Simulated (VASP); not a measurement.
These are revPBE GGA, VASP's PBE PAW potentials (set 64) (plane waves; VASP) values and carry that method's errors.

Input for VASP

**INCAR**
```
# general
SYSTEM =CoSi2
PREC   =Accurate
ENCUT  =520
LREAL  =.False.   # projection in real space or not
LASPH  =.True.
ICHARG =11   # fixed density

# electronic loop
EDIFF  =1E-7
NELM   =100   # most electronic steps
ALGO   =Normal
LMAXMIX=4   # l cut-off of mixed one-centre charges

# smearing
ISMEAR =0   # Gaussian
SIGMA  =0.05   # width (eV)

# functional
GGA    =RE

# output
LWAVE  =.False.
LCHARG =.False.
LORBIT =11   # lm-projected
```

File POSCAR:
```
CoSi2
1
    0.0000000000     2.6884925580     2.6884925580
    2.6884925580     0.0000000000     2.6884925580
    2.6884925580     2.6884925580     0.0000000000
Co Si
1 2
Direct
  0.0000000000   0.0000000000   0.0000000000
  0.2500000000   0.2500000000   0.2500000000
  0.7500000000   0.7500000000   0.7500000000
```

**KPOINTS**
```
k-points along high-symmetry lines
15
Line-mode
Reciprocal
  0.000000   0.000000   0.000000 ! GAMMA
  0.500000   0.000000   0.500000 ! X

  0.500000   0.000000   0.500000 ! X
  0.625000   0.250000   0.625000 ! U

  0.375000   0.375000   0.750000 ! K
  0.000000   0.000000   0.000000 ! GAMMA

  0.000000   0.000000   0.000000 ! GAMMA
  0.500000   0.500000   0.500000 ! L

  0.500000   0.500000   0.500000 ! L
  0.500000   0.250000   0.750000 ! W

  0.500000   0.250000   0.750000 ! W
  0.500000   0.000000   0.500000 ! X
```

POTCAR, in this order: Co Si (PBE.64 set). Program: vasp_std. Read from the step before: CHGCAR.

The resulting files:

**OUTCAR**
```
 ion  position               nearest neighbor table
   1  0.000  0.000  0.000-   3 2.33   3 2.33   3 2.33   2 2.33   3 2.33   2 2.33   2 2.33   2 2.33
  LATTYP: Found a face centered cubic cell.
 ALAT       =     5.3769851160
 Subroutine PRICEL returns:
 Original cell was already a primitive cell.
 Subroutine GETGRP returns: Found 48 space group operations
The static configuration has the point symmetry O_h .
The dynamic configuration has the point symmetry O_h .
 Subroutine INISYM returns: Found 48 space group operations
   k-points           NKPTS =     90   k-points in BZ     NKDIM =     90   number of bands    NBANDS=     12
   number of dos      NEDOS =    301   number of ions     NIONS =      3
   total plane-waves  NPLWV =  21952
   dimension x,y,z NGX =    28 NGY =   28 NGZ =   28
   dimension x,y,z NGXF=    56 NGYF=   56 NGZF=   56
   ions per type =               1   2
   PREC   = accura    normal or accurate (medium, high low for compatibility)
   ISTART =      0    job   : 0-new  1-cont  2-samecut
   ICHARG =     11    charge: 1-file 2-atom 10-const
   ISPIN  =      1    spin polarized calculation?
   LNONCOLLINEAR =      F non collinear calculations
   LSORBIT =      F    spin-orbit coupling
   INIWAV =      1    electr: 0-lowe 1-rand  2-diag
   ENCUT  =  520.0 eV  38.22 Ry    6.18 a.u.   7.07  7.07  7.07*2*pi/ulx,y,z
   NELM   =    100;   NELMIN=  2; NELMDL= -5     # of ELM steps
   EDIFF  = 0.1E-06   stopping-criterion for ELM
   LREAL  =      F    real-space projection
   NLSPLINE    = F    spline interpolate recip. space projectors
   LMAXMIX     =    4 max onsite mixed and CHGCAR
   VOSKOWN=      0    Vosko Wilk Nusair interpolation
   EDIFFG = 0.1E-05   stopping-criterion for IOM
   NSW    =      0    number of steps for IOM
   NBLOCK =      1;   KBLOCK =      1    inner block; outer block
   IBRION =     -1    ionic relax: 0-MD 1-quasi-New 2-CG
   NFREE  =      0    steps in history (QN), initial steepest desc. (CG)
   ISIF   =      2    stress and relaxation
   ISYM   =      2    0-nonsym 1-usesym 2-fastsym
   TEIN   =    0.0    initial temperature
   TEBEG  =    0.0;   TEEND  =   0.0 temperature during run
   SMASS  =  -3.00    Nose mass-parameter (am)
   PSTRESS=    0.0 pullay stress
   NELECT =      17.0000    total number of electrons
   EFERMI =   0.00;   METHOD = LEGACY
   ISMEAR =     0;   SIGMA  =   0.05  broadening in eV -4-tet -1-fermi 0-gaus
   IALGO  =     38    algorithm
   LDIAG  =      T    sub-space diagonalisation (order eigenvalues)
   IMIX   =      4    mixing-type and parameters
     AMIX     =   0.40;   BMIX     =  1.00
     AMIX_MAG =   1.60;   BMIX_MAG =  1.00
     AMIN     =   0.10
   GGA     = RE    functional components
   VOSKOWN =     0    Vosko Wilk Nusair interpolation
   LHFCALC =     F    Hartree Fock is set to
   LHFONE  =     F    Hartree Fock one center treatment
   AEXX    =    0.0000 exact exchange contribution
   IVDW    =     0    specifies the selected vdW correction
   LEPSILON=     F    determine dielectric tensor
   LRPA    =     F    only Hartree local field effects (RPA)
  energy-cutoff  :      520.00
  volume of cell :       38.86
      direct lattice vectors                 reciprocal lattice vectors
     0.000000000  2.688492558  2.688492558    -0.185977826  0.185977826  0.185977826
     2.688492558  0.000000000  2.688492558     0.185977826 -0.185977826  0.185977826
     2.688492558  2.688492558  0.000000000     0.185977826  0.185977826 -0.185977826
 k-point     1 :   0.0000 0.0000 0.0000  plane waves:    1037
 k-point     2 :   0.0357 0.0000 0.0357  plane waves:    1030
 k-point     3 :   0.0714 0.0000 0.0714  plane waves:    1022
 k-point     4 :   0.1071 0.0000 0.1071  plane waves:    1018
 k-point     5 :   0.1429 0.0000 0.1429  plane waves:    1022
 k-point     6 :   0.1786 0.0000 0.1786  plane waves:    1030
 k-point     7 :   0.2143 0.0000 0.2143  plane waves:    1038
 k-point     8 :   0.2500 0.0000 0.2500  plane waves:    1022
 k-point     9 :   0.2857 0.0000 0.2857  plane waves:    1030
 k-point    10 :   0.3214 0.0000 0.3214  plane waves:    1030
 k-point    11 :   0.3571 0.0000 0.3571  plane waves:    1034
...
```

File OSZICAR:
```
       N       E                     dE             d eps       ncg     rms          rms(c)
DAV:   1     0.684544999737E+02    0.68454E+02   -0.71220E+03  2168   0.135E+03
DAV:   2    -0.142977142286E+02   -0.82752E+02   -0.77451E+02  2220   0.250E+02
DAV:   3    -0.179050184208E+02   -0.36073E+01   -0.35156E+01  2788   0.605E+01
DAV:   4    -0.179832036424E+02   -0.78185E-01   -0.77206E-01  2720   0.807E+00
DAV:   5    -0.179855522196E+02   -0.23486E-02   -0.23475E-02  2804   0.142E+00
DAV:   6    -0.179856632097E+02   -0.11099E-03   -0.11099E-03  3200   0.276E-01
DAV:   7    -0.179856646071E+02   -0.13974E-05   -0.13980E-05  2860   0.253E-02
DAV:   8    -0.179856646418E+02   -0.34685E-07   -0.36006E-07  2212   0.360E-03
   1 F= -.17985665E+02 E0= -.17984783E+02  d E =-.176335E-02
```

File OUTCAR:
```
 val. band max:       10.8120998513   @ k =   0.2143   0.2143   0.4286

 cond. band min:      10.8268390965   @ k =   0.0536   0.0536   0.1071



 k-point     1 :       0.0000    0.0000    0.0000
  band No.  band energies     occupation
      1      -3.0276      2.00000
      2       5.9786      2.00000
      3       5.9786      2.00000
      4       5.9786      2.00000
      5       8.1276      2.00000
      6       8.1276      2.00000
      7      10.7197      1.99610
      8      13.3646      0.00000
      9      13.3646      0.00000
     10      13.3690      0.00000
     11      13.4288      0.00000
     12      13.4288      0.00000

 k-point     2 :       0.0357    0.0000    0.0357
  band No.  band energies     occupation
      1      -3.0020      2.00000
      2       5.9290      2.00000
      3       5.9794      2.00000
      4       5.9794      2.00000
      5       8.1044      2.00000
      6       8.1342      2.00000
      7      10.7553      1.93973
      8      12.7562      0.00000
      9      12.7562      0.00000
     10      13.3362      0.00000
     11      13.4197      0.00000
     12      14.0747      0.00000

 k-point     3 :       0.0714    0.0000    0.0714
  band No.  band energies     occupation
      1      -2.9251      2.00000
      2       5.7895      2.00000
      3       5.9822      2.00000
      4       5.9822      2.00000
      5       8.0338      2.00000
      6       8.1539      2.00000
      7      10.8497      0.42941
      8      12.1542      0.00000
      9      12.1542      0.00000
     10      13.0426      0.00000
     11      13.5879      0.00000
     12      14.7750      0.00000

 k-point     4 :       0.1071    0.0000    0.1071
  band No.  band energies     occupation
      1      -2.7974      2.00000
      2       5.5827      2.00000
      3       5.9878      2.00000
      4       5.9878      2.00000
      5       7.9118      2.00000
      6       8.1858      2.00000
      7      10.9739      0.00002
...
```

The density is held fixed in this step, so its total energy and stress have no physical meaning. The occupations come from filling only the k-points on the path, so they and the Fermi level behind them aren't those of the crystal; take the Fermi level from the self-consistent run on a full mesh. The printed band maximum and minimum only separate filled from empty states at these points and mark no gap.

The compound is CoSi2 in the fluorite structure. It was relaxed first. The run is not spin-polarised, so no magnetic state was tried. The electron count is odd and the run is not spin-polarised, which forces a metal.
